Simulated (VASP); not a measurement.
VASP runs on ZnTe (zinc blende) share one base input (PBE GGA, plane waves, VASP's PBE PAW potentials (set 64)) and change the settings named in each case.

File POSCAR:
```
ZnTe
1
    0.0000000000     3.0500000000     3.0500000000
    3.0500000000     0.0000000000     3.0500000000
    3.0500000000     3.0500000000     0.0000000000
Zn Te
1 1
Direct
  0.0000000000   0.0000000000   0.0000000000
  0.2500000000   0.2500000000   0.2500000000
```

### INCAR
```
ENCUT=400   ! plane-wave cut-off (eV)
PREC=Accurate
GGA=PE   ! PBE
SYSTEM=ZnTe
LASPH=.TRUE.
LCHARG=.FALSE.
SIGMA=0.05   ! width (eV)
ALGO=Normal   ! blocked Davidson
LMAXMIX=4   ! l cut-off of mixed one-centre charges
LREAL=.FALSE.   ! projection in real space or not
ISMEAR=0   ! Gaussian
EDIFF=1E-6
ISIF=2
LWAVE=.FALSE.
NELM=100
```

KPOINTS:
```
Automatic mesh
0
Gamma
7 7 7
0 0 0
```

POTCAR, in this order: Zn Te (PBE.64 set). Program: vasp_std.

```tsv
change	E(σ→0) (eV/atom)	pressure (GPa)
base run	-2.5855	1.79
LDAU = .TRUE., LDAUJ = 0 0, LDAUL = 2 -1, LDAUTYPE = 2, LDAUU = 1.0 0	-2.5323	[?]
LDAU = .TRUE., LDAUJ = 0 0, LDAUL = 2 -1, LDAUTYPE = 2, LDAUU = 2.0 0	-2.4831	1.59
LDAU = .TRUE., LDAUJ = 0 0, LDAUL = 2 -1, LDAUTYPE = 2, LDAUU = 3.0 0	-2.4379	1.47
LDAU = .TRUE., LDAUJ = 0 0, LDAUL = 2 -1, LDAUTYPE = 2, LDAUU = 4.0 0	-2.3967	1.33
LDAU = .TRUE., LDAUJ = 0 0, LDAUL = 2 -1, LDAUTYPE = 2, LDAUU = 5.0 0	-2.3595	1.18
LDAU = .TRUE., LDAUJ = 0 0, LDAUL = 2 -1, LDAUTYPE = 2, LDAUU = 6.0 0	-2.3264	[?]
LDAU = .TRUE., LDAUJ = 0 0, LDAUL = 2 -1, LDAUTYPE = 2, LDAUU = 8.0 0	-2.2727	0.59
LDAU = .TRUE., LDAUJ = 0 0, LDAUL = 2 -1, LDAUTYPE = 2, LDAUU = 5.0 0, LMAXMIX = 2	-2.3595	1.18
```

### Question
What belongs in the gaps?

### Answer

- LDAU = .TRUE., LDAUJ = 0 0, LDAUL = 2 -1, LDAUTYPE = 2, LDAUU = 1.0 0, pressure (GPa): 1.68
- LDAU = .TRUE., LDAUJ = 0 0, LDAUL = 2 -1, LDAUTYPE = 2, LDAUU = 6.0 0, pressure (GPa): 1.01

Energies of different potentials or functionals have different zeros. Unless said otherwise, spin-orbit coupling is left out, though it shifts the bands of the heavy elements here.

Left out are runs that ran out of time, are held back, or changed the cell or the kind of run, fixed moments of cells without a moment, rows past the twelfth, gaps on odd meshes, pressures of charged cells and columns that move by less than the noise.

The compound is ZnTe in the zinc blende structure. The cell was not relaxed at this level.
